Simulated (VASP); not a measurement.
# TiI3 (Pm-3m) in VASP: single point with PBE+U

Aim: the single point of TiI3 with PBE+U.

Program: VASP 6.6.1. These are calculated values, not measurements. Logs are shortened: lines on timing, memory, paths and dates and some standing lists are left out, and cuts for length are marked.

## Step 1: The cell of the first run

It takes space group Pm-3m (No. 221, cubic). Conventional cell: a = 5.704 Å, b = 5.704 Å, c = 5.704 Å, α = 90.00°, β = 90.00°, γ = 90.00°. Ti (site symmetry m-3m) has 6 I at 2.85 Å within 3.8 Å. I (site symmetry 4/mmm) has 2 Ti at 2.85 Å within 3.8 Å.

## Step 2: Single point, PBE+U, collinear spin

File POSCAR:

```
TiI3
1.0
    5.7037795500      0.0000000000      0.0000000000
    0.0000000000      5.7037795500      0.0000000000
    0.0000000000      0.0000000000      5.7037795500
Ti I
1 3
Direct
    0.0000000000      0.0000000000      0.0000000000
    0.5000000000      0.0000000000      0.0000000000
    0.0000000000      0.0000000000      0.5000000000
    0.0000000000      0.5000000000      0.0000000000
```

File INCAR.step1:

```
SYSTEM = TiI3
PREC     = Accurate       ! precision mode
ENCUT    = 400            ! plane-wave cutoff, eV
EDIFF    = 1E-6           ! SCF threshold, eV
ISMEAR   = 0              ! smearing method
SIGMA    = 0.05           ! smearing width, eV
LREAL    = .FALSE.        ! projectors in reciprocal space
LASPH    = .TRUE.         ! aspherical terms in the spheres
NELM     = 200            ! most SCF steps
ALGO     = Normal         ! electronic algorithm
ISIF     = 2              ! what is computed and relaxed
LWAVE    = .FALSE.        ! write WAVECAR
LCHARG   = .TRUE.         ! write CHGCAR
ISPIN    = 2              ! spin polarisation
MAGMOM   = 1.09 0 0 0     ! initial moments
LMAXMIX  = 4              ! l up to which the mixer works
LDAU     = .TRUE.         ! DFT+U
LDAUTYPE = 2            
LDAUL    = 2 -1           ! shell
LDAUU    = 3 0            ! U, eV
LDAUJ    = 0 0          
LDAUPRINT= 1            
GGA      = PE             ! functional
NBANDS   = 28             ! bands
GGA_COMPAT= .FALSE.      
NEDOS    = 2001           ! points of the DOS
LORBIT   = 11             ! projections on sites
```

File KPOINTS.step1:

```
Automatic mesh
0
G
  6 6 6
  0 0 0
```

File INCAR.step2:

```
SYSTEM = TiI3
PREC     = Accurate       ! precision mode
ENCUT    = 400            ! plane-wave cutoff, eV
EDIFF    = 1E-6           ! SCF threshold, eV
ISMEAR   = -5             ! smearing method
SIGMA    = 0.05           ! smearing width, eV
LREAL    = .FALSE.        ! projectors in reciprocal space
LASPH    = .TRUE.         ! aspherical terms in the spheres
NELM     = 200            ! most SCF steps
ALGO     = Normal         ! electronic algorithm
ISIF     = 2              ! what is computed and relaxed
LWAVE    = .FALSE.        ! write WAVECAR
LCHARG   = .FALSE.        ! write CHGCAR
ISPIN    = 2              ! spin polarisation
MAGMOM   = 1.09 0 0 0     ! initial moments
LORBIT   = 11             ! projections on sites
LMAXMIX  = 4              ! l up to which the mixer works
LDAU     = .TRUE.         ! DFT+U
LDAUTYPE = 2            
LDAUL    = 2 -1           ! shell
LDAUU    = 3 0            ! U, eV
LDAUJ    = 0 0          
LDAUPRINT= 1            
GGA      = PE             ! functional
NBANDS   = 28             ! bands
NEDOS    = 1001           ! points of the DOS
ICHARG   = 11             ! starting density
GGA_COMPAT= .FALSE.
```

File KPOINTS.step2:

```
Automatic mesh
0
G
  9 9 9
  0 0 0
```

Potentials or basis: VASP PAW PBE potentials, release 64 (Ti_sv, I).

On the command line:

```bash
> cat potpaw_PBE.64/Ti_sv/POTCAR potpaw_PBE.64/I/POTCAR > POTCAR
> cp INCAR.step1 INCAR
> cp KPOINTS.step1 KPOINTS
> mpirun -np 1 vasp_std > vasp.out
> cp INCAR.step2 INCAR
> cp KPOINTS.step2 KPOINTS
> mpirun -np 1 vasp_std > vasp.out
```

OUTCAR:

```text
SYSTEM = TiI3
   PREC = Accurate
   ENCUT = 400
   EDIFF = 1E-6
   ISMEAR = -5
   LREAL = .FALSE.
   LASPH = .TRUE.
   NELM = 200
   ISIF = 2
   ISPIN = 2
   LORBIT = 11
   GGA = PE
   ICHARG = 11

 ion  position               nearest neighbor table
   1  0.000  0.000  0.000-   2 2.85   3 2.85   4 2.85   3 2.85   4 2.85   2 2.85
   2  0.500  0.000  0.000-   1 2.85   1 2.85
   3  0.000  0.000  0.500-   1 2.85   1 2.85
   4  0.000  0.500  0.000-   1 2.85   1 2.85

  LATTYP: Found a simple cubic cell.
 ALAT       =     5.7037795500

  Lattice vectors:

 A1 = (   5.7037795500,   0.0000000000,   0.0000000000)
 A2 = (   0.0000000000,   5.7037795500,   0.0000000000)
 A3 = (   0.0000000000,   0.0000000000,   5.7037795500)

Analysis of symmetry for initial positions (statically):
=====================================================================
 Subroutine PRICEL returns:
 Original cell was already a primitive cell.

 Routine SETGRP: Setting up the symmetry group for a
 simple cubic supercell.

 Subroutine GETGRP returns: Found 48 space group operations
 (whereof 48 operations were pure point group operations)
 out of a pool of 48 trial point group operations.

The static configuration has the point symmetry O_h .

Analysis of symmetry for dynamics (positions and initial velocities):
=====================================================================
 Subroutine PRICEL returns:
 Original cell was already a primitive cell.

 Routine SETGRP: Setting up the symmetry group for a
 simple cubic supercell.

 Subroutine GETGRP returns: Found 48 space group operations
 (whereof 48 operations were pure point group operations)
 out of a pool of 48 trial point group operations.

The dynamic configuration has the point symmetry O_h .

Analysis of structural, dynamic, and magnetic symmetry:
=====================================================================
 Subroutine PRICEL returns:
 Original cell was already a primitive cell.

 Routine SETGRP: Setting up the symmetry group for a
 simple cubic supercell.

 Subroutine GETGRP returns: Found 48 space group operations
 (whereof 48 operations were pure point group operations)
 out of a pool of 48 trial point group operations.

The overall configuration has the point symmetry O_h .

 Subroutine INISYM returns: Found 48 space group operations
 (whereof 48 operations are pure point group operations),
 and found     1 'primitive' translations

----------------------------------------------------------------------------------------

                                     Primitive cell

  volume of cell :     185.5616

  direct lattice vectors                    reciprocal lattice vectors
     5.703779550  0.000000000  0.000000000     0.175322344  0.000000000  0.000000000
     0.000000000  5.703779550  0.000000000     0.000000000  0.175322344  0.000000000
     0.000000000  0.000000000  5.703779550     0.000000000  0.000000000  0.175322344

  length of vectors
     5.703779550  5.703779550  5.703779550     0.175322344  0.175322344  0.175322344

  position of ions in fractional coordinates (direct lattice)
     0.000000000  0.000000000  0.000000000
     0.500000000  0.000000000  0.000000000
     0.000000000  0.000000000  0.500000000
     0.000000000  0.500000000  0.000000000

  ion indices of the primitive-cell ions
   primitive index   ion index
                 1           1
                 2           2
                 3           3
                 4           4

----------------------------------------------------------------------------------------

[... 79 lines left out ...]
   POTIM  = 0.5000    time-step for ionic-motion
   TEBEG  =    0.0;   TEEND  =   0.0 temperature during run
   PSTRESS=    0.0 pullay stress
   NELECT =      33.0000    total number of electrons
   NUPDOWN=      -1.0000    fix difference up-down
   EMIN   =  10.00;   EMAX   =-10.00  energy-range for DOS
   EFERMI =   0.00;   METHOD = LEGACY
   ISMEAR =    -5;   SIGMA  =   0.05  broadening in eV -4-tet -1-fermi 0-gaus
   EFERMI_NEDOS =   21; number of points for ismear=-14 and -15
   IALGO  =     38    algorithm
   IMIX   =      4    mixing-type and parameters
     AMIX     =   0.40;   BMIX     =  1.00
     AMIX_MAG =   1.60;   BMIX_MAG =  1.00
  volume/ion in A,a.u.               =      46.39       313.06
  Fermi-wavevector in a.u.,A,eV,Ry     =   0.920626  1.739732 11.531658  0.847553
  Thomas-Fermi vector in A             =   2.045953
   LORBIT       =     11    0 simple, 1 ext, 2 COOP (PROOUT), +10 PAW based schemes
 LDA+U is selected, type is set to LDAUTYPE =  2
   angular momentum for each species LDAUL =     2   -1
   U (eV)           for each species LDAUU =   3.0  0.0
   J (eV)           for each species LDAUJ =   0.0  0.0
   GGA     = PE    functional components
   LHFCALC =     F    Hartree Fock is set to
   AEXX    =    0.0000 exact exchange contribution
   IVDW    =     0    specifies the selected vdW correction
   LEPSILON=     F    determine dielectric tensor
   LRPA    =     F    only Hartree local field effects (RPA)
 spin polarized calculation
 Fermi weights with tetrahedron method with Bloechl corrections
  energy-cutoff  :      400.00
  volume of cell :      185.56
 maximum number of plane-waves:      3407
 NGX is ok and might be reduce to    40

atom =   1  type =  1  l = 2

 onsite density matrix

spin component  1

  0.3648  0.0000 -0.0000  0.0000 -0.0000
  0.0000  0.3648  0.0000  0.0000 -0.0000
 -0.0000  0.0000  0.1477  0.0000  0.0000
  0.0000  0.0000  0.0000  0.3648 -0.0000
 -0.0000 -0.0000  0.0000 -0.0000  0.1477

spin component  2

  0.0398 -0.0000  0.0000 -0.0000  0.0000
 -0.0000  0.0398 -0.0000 -0.0000 -0.0000
  0.0000 -0.0000  0.1201 -0.0000 -0.0000
 -0.0000 -0.0000 -0.0000  0.0398 -0.0000
  0.0000 -0.0000 -0.0000 -0.0000  0.1201

 occupancies and eigenvectors

  o =  0.0398  v =  0.0000  0.0000  0.0000  0.0000  0.0000  1.0000  0.0000  0.0000  0.0000  0.0000      0.0000  0.0000  0.0000  0.0000  0.0000  0.0000  0.0000  0.0000  0.0000  0.0000
  o =  0.0398  v =  0.0000  0.0000  0.0000  0.0000  0.0000  0.0000  0.3477 -0.0000 -0.9376 -0.0000      0.0000  0.0000  0.0000  0.0000  0.0000  0.0000  0.0000  0.0000  0.0000  0.0000
  o =  0.0398  v =  0.0000  0.0000  0.0000  0.0000  0.0000  0.0000 -0.9376 -0.0000 -0.3477 -0.0000      0.0000  0.0000  0.0000  0.0000  0.0000  0.0000  0.0000  0.0000  0.0000  0.0000
  o =  0.1201  v =  0.0000  0.0000  0.0000  0.0000  0.0000  0.0000  0.0000 -1.0000  0.0000 -0.0000      0.0000  0.0000  0.0000  0.0000  0.0000  0.0000  0.0000  0.0000  0.0000  0.0000
  o =  0.1201  v =  0.0000  0.0000  0.0000  0.0000  0.0000  0.0000  0.0000 -0.0000 -0.0000  1.0000      0.0000  0.0000  0.0000  0.0000  0.0000  0.0000  0.0000  0.0000  0.0000  0.0000
  o =  0.1477  v =  0.0000 -0.0000  1.0000 -0.0000  0.0000  0.0000  0.0000  0.0000  0.0000  0.0000      0.0000  0.0000  0.0000  0.0000  0.0000  0.0000  0.0000  0.0000  0.0000  0.0000
  o =  0.1477  v =  0.0000 -0.0000  0.0000 -0.0000 -1.0000  0.0000  0.0000  0.0000  0.0000  0.0000      0.0000  0.0000  0.0000  0.0000  0.0000  0.0000  0.0000  0.0000  0.0000  0.0000
  o =  0.3648  v =  1.0000  0.0000  0.0000  0.0000  0.0000  0.0000  0.0000  0.0000  0.0000  0.0000      0.0000  0.0000  0.0000  0.0000  0.0000  0.0000  0.0000  0.0000  0.0000  0.0000
  o =  0.3648  v =  0.0000 -0.7158 -0.0000 -0.6983 -0.0000  0.0000  0.0000  0.0000  0.0000  0.0000      0.0000  0.0000  0.0000  0.0000  0.0000  0.0000  0.0000  0.0000  0.0000  0.0000
  o =  0.3648  v =  0.0000  0.6983  0.0000 -0.7158  0.0000  0.0000  0.0000  0.0000  0.0000  0.0000      0.0000  0.0000  0.0000  0.0000  0.0000  0.0000  0.0000  0.0000  0.0000  0.0000

 number of electron      33.0000000 magnetization       1.0000090

 Free energy of the ion-electron system (eV)
  ---------------------------------------------------
  ext. energy  EPLUGINS =         0.00000000
  ---------------------------------------------------
  free energy    TOTEN  =       -12.55611793 eV

  energy without entropy =      -12.55611793  energy(sigma->0) =      -12.55611793

 E-fermi :   1.6681     XC(G=0):  -7.1418

 val. band max:        1.6118410234   @ k =   0.2222   0.2222   0.2222
 cond. band min:       1.7114853881   @ k =   0.3333   0.3333   0.2222
 fundamental gap:      0.0996443647
 Fermi energy:         1.6681082800

 spin component 1

 k-point     1 :       0.0000    0.0000    0.0000
  band No.  band energies     occupation
      1     -57.4121      1.00000
      2     -33.6340      1.00000
      3     -33.6340      1.00000
      4     -33.6340      1.00000
      5     -11.1300      1.00000
      6     -10.2980      1.00000
[... 1481 lines left out ...]
     27       8.8247      0.00000
     28       9.1924      0.00000

 [... further k-points ...]

------------------------ aborting loop because EDIFF is reached ----------------------------------------

  FORCE on cell =-STRESS in cart. coord.  units (eV):
  Direction    XX          YY          ZZ          XY          YZ          ZX
  --------------------------------------------------------------------------------------
  -------------------------------------------------------------------------------------
  Total       -0.8030758     -0.8030758     -0.8030758      0.0000000      0.0000000      0.0000000
  in kB       -6.9339215     -6.9339215     -6.9339215      0.0000000      0.0000000      0.0000000
  external PRESSURE =      -6.9339215 kB  Pullay stress =       0.0000000 kB

 VOLUME and BASIS-vectors are now :
 -----------------------------------------------------------------------------
  energy-cutoff  :      400.00
  volume of cell :      185.56
      direct lattice vectors                 reciprocal lattice vectors
     5.703779550  0.000000000  0.000000000     0.175322344  0.000000000  0.000000000
     0.000000000  5.703779550  0.000000000     0.000000000  0.175322344  0.000000000
     0.000000000  0.000000000  5.703779550     0.000000000  0.000000000  0.175322344

 POSITION                                       TOTAL-FORCE (eV/Angst)
 -----------------------------------------------------------------------------------
      0.00000      0.00000      0.00000         0.000000      0.000000      0.000000
      2.85189      0.00000      0.00000         0.000000      0.000000      0.000000
      0.00000      0.00000      2.85189         0.000000      0.000000      0.000000
      0.00000      2.85189      0.00000         0.000000      0.000000      0.000000
 -----------------------------------------------------------------------------------
    total drift:                               -0.000000      0.000000     -0.000000

  FREE ENERGIE OF THE ION-ELECTRON SYSTEM (eV)
  ---------------------------------------------------
  free  energy   TOTEN  =       -12.5561179298 eV

  energy  without entropy=      -12.5561179298  energy(sigma->0) =      -12.55611793

 total charge

# of ion       s       p       d       tot
------------------------------------------
    1        2.133   6.065   1.732   9.930
    2        1.500   2.805   0.012   4.318
    3        1.500   2.805   0.012   4.318
    4        1.500   2.805   0.012   4.318
--------------------------------------------------
tot          6.634  14.480   1.769  22.883

 magnetization (x)

# of ion       s       p       d       tot
------------------------------------------
    1        0.010   0.007   1.023   1.040
    2       -0.003  -0.063   0.004  -0.062
    3       -0.003  -0.063   0.004  -0.062
    4       -0.003  -0.063   0.004  -0.062
--------------------------------------------------
tot          0.002  -0.182   1.034   0.854
```

It took 3.7 min on 1 thread of Intel Xeon Platinum 8488C (Sapphire Rapids), shared host; peak memory 0.37 GiB.

Results:

* Net moment: 1.00 μB per cell
* Site moments: Ti +1.04; I -0.06 μB
* Valence electrons inside the program's atomic spheres: Ti 9.93; I 4.32

Levels at points of the mesh, in eV from the Fermi level:
Spin up:
| k point | band 15 | band 16 | band 17 | band 18 | band 19 | band 20 |
| --- | --- | --- | --- | --- | --- | --- |
| (0.00, 0.00, 0.00) | -1.02 | -1.02 | -0.70 | -0.70 | -0.70 | 0.64 |
Spin down:
```csv
k point,band 13,band 14,band 15,band 16,band 17,band 18,band 19,band 20
"(0.00, 0.00, 0.00)",-1.41,-1.08,-1.08,-1.08,1.11,1.11,1.11,1.25
```

Eigenvalues of the final occupation matrices:
```tsv
site	spin	trace	eigenvalues
site 1 d	1	1.39	0.15 0.15 0.36 0.36 0.36
site 1 d	2	0.36	0.04 0.04 0.04 0.12 0.12
```

Caveat: spin-orbit coupling is left out, which moves the levels of the heavy elements.
